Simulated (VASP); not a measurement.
A convergence study with VASP on VN (rock salt): one setting is varied, all else stays as given below, so the limit is that of these other settings. The cell's lengths are 1 % over those of the tabulated start and one atom is moved, so it is off equilibrium.

```
VN
1.0
    0.00000     2.09070     2.09070
    2.09070     0.00000     2.09070
    2.09070     2.09070     0.00000
V N
1 1
Cartesian
  0.00000   0.00000   0.00000
  2.15130   2.09070   2.09070
```

The numbers are results of PBE GGA, VASP's PBE PAW potentials (set 64) (plane waves; VASP), not measurements. The tightest run used: 1000 eV cut-off, 17×17×17 Γ-centred mesh, first-order Methfessel-Paxton smearing of 0.10 eV, potentials V_sv N.

Question: The settings run are ENCUT = 250; ENCUT = 300; ENCUT = 350; ENCUT = 400; ENCUT = 450; ENCUT = 500; ENCUT = 550; ENCUT = 600; ENCUT = 650; ENCUT = 700; ENCUT = 750; ENCUT = 800; ENCUT = 850; ENCUT = 1000. From which on does the stress (every component) stay within 0.5 GPa of the tightest run?

Answer: From ENCUT = 500 on: it is off by 0.31 there and by no more than 0.5 in any finer run, while ENCUT = 450 is off by 1.76.
```tsv
setting	E (eV/atom)	pressure (GPa)	plane waves	difference judged (GPa)
ENCUT = 250	-9.6455	-75.22	170	63.33
ENCUT = 300	-9.6322	-36.44	225	24.45
ENCUT = 350	-9.6264	-23.41	290	11.41
ENCUT = 400	-9.6280	-17.36	342	5.35
ENCUT = 450	-9.6302	-13.77	411	1.76
ENCUT = 500	-9.6301	-12.32	483	0.31
ENCUT = 550	-9.6302	-12.16	548	0.15
ENCUT = 600	-9.6308	-12.34	624	0.33
ENCUT = 650	-9.6318	-12.44	701	0.43
ENCUT = 700	-9.6327	-12.39	785	0.38
ENCUT = 750	-9.6332	-12.25	881	0.25
ENCUT = 800	-9.6335	-12.13	954	0.13
ENCUT = 850	-9.6336	-12.06	1042	0.05
ENCUT = 1000	-9.6336	-12.01	1363	0.00
```

VASP warned of too few bands at ENCUT = 250; ENCUT = 300; ENCUT = 350; ENCUT = 400; ENCUT = 450; ENCUT = 500; ENCUT = 550; ENCUT = 600; ENCUT = 650; ENCUT = 700; ENCUT = 750; ENCUT = 800; ENCUT = 850; ENCUT = 1000.

Left out are rungs that failed or repeat a setting and relaxations that didn't move; long series are thinned to 24 rows.

The compound is VN in the rock salt structure, which distorts at low temperature. The cell was not relaxed at this level, it is distorted from the ideal structure. The run is not spin-polarised, so no magnetic state was tried. VASP warned that the highest band is occupied, so more bands are needed.
